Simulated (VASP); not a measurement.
Computed with SCAN meta-GGA, VASP's PBE PAW potentials (set 64) (plane waves; VASP).

VASP ran on this input.

### KPOINTS_OPT
```
k-points along high-symmetry lines
6
Line-mode
Reciprocal
  0.000000   0.000000   0.000000 ! GAMMA
  0.000000   0.500000   0.000000 ! X

  0.000000   0.500000   0.000000 ! X
  0.500000   0.500000   0.000000 ! M

  0.500000   0.500000   0.000000 ! M
  0.000000   0.000000   0.000000 ! GAMMA

  0.000000   0.000000   0.000000 ! GAMMA
  0.000000   0.000000   0.500000 ! Z

  0.000000   0.000000   0.500000 ! Z
  0.000000   0.500000   0.500000 ! R

  0.000000   0.500000   0.500000 ! R
  0.500000   0.500000   0.500000 ! A

  0.500000   0.500000   0.500000 ! A
  0.000000   0.000000   0.500000 ! Z

  0.000000   0.500000   0.000000 ! X
  0.000000   0.500000   0.500000 ! R

  0.500000   0.500000   0.000000 ! M
  0.500000   0.500000   0.500000 ! A
```

INCAR:
```
SYSTEM = RuO2
PREC = Accurate
ENCUT = 520
EDIFF = 1E-7
NELM = 100
ALGO = Normal
LREAL = .FALSE.
LASPH = .TRUE.
ISMEAR = -5
METAGGA = SCAN
LMIXTAU = .TRUE.
LMAXMIX = 4
LWAVE = .FALSE.
LCHARG = .FALSE.
LORBIT = 11
NEDOS = 601
ISIF = 2
LEFG = .TRUE.
```

**KPOINTS**
```
Automatic
0
G
  8 8 11
0 0 0
```

POSCAR:
```
RuO2
4.4737760
  1.0000000863   0.0000000000   0.0000000000
  0.0000000000   1.0000000863   0.0000000000
  0.0000000000   0.0000000000   0.6957025441
Ru O
2 4
Cart
  0.0000000000   1.0000000863   0.6957025441
  0.5000000432   0.5000000432   0.3478512721
  0.3053056461   0.3053056461   0.0000000000
  0.8053056893   0.1946943970   0.3478512721
  0.1946943970   0.8053056893   0.3478512721
  0.6946944402   0.6946944402   0.0000000000
```

POTCAR, in this order: Ru_pv O (PBE.64 set). Program: vasp_std.

Task: Estimate the energy per atom (σ→0), band gap (over mesh and band path).

Result: 
- energy per atom (σ→0): -16.977 eV/atom
- band gap (over mesh and band path): none (metal, semimetal or under 0.01 eV)

**OSZICAR**
```
...
DAV:  17    -0.101860981738E+03    0.18383E-05   -0.69317E-06  5867   0.273E-02    0.518E-03
DAV:  18    -0.101860978712E+03    0.30259E-05   -0.43135E-07  6378   0.633E-03    0.159E-03
DAV:  19    -0.101860976774E+03    0.19379E-05   -0.22212E-07  3897   0.513E-03    0.614E-04
DAV:  20    -0.101860976307E+03    0.46643E-06   -0.61240E-08  3119   0.222E-03    0.216E-04
DAV:  21    -0.101860975735E+03    0.57244E-06   -0.15295E-08  3070   0.906E-04    0.242E-04
DAV:  22    -0.101860975797E+03   -0.61996E-07   -0.28208E-09  3021   0.404E-04
   1 F= -.10186098E+03 E0= -.10186098E+03  d E =0.000000E+00
       N       E                     dE             ncg
```

The compound is RuO2 in the rutile structure. It was relaxed first.
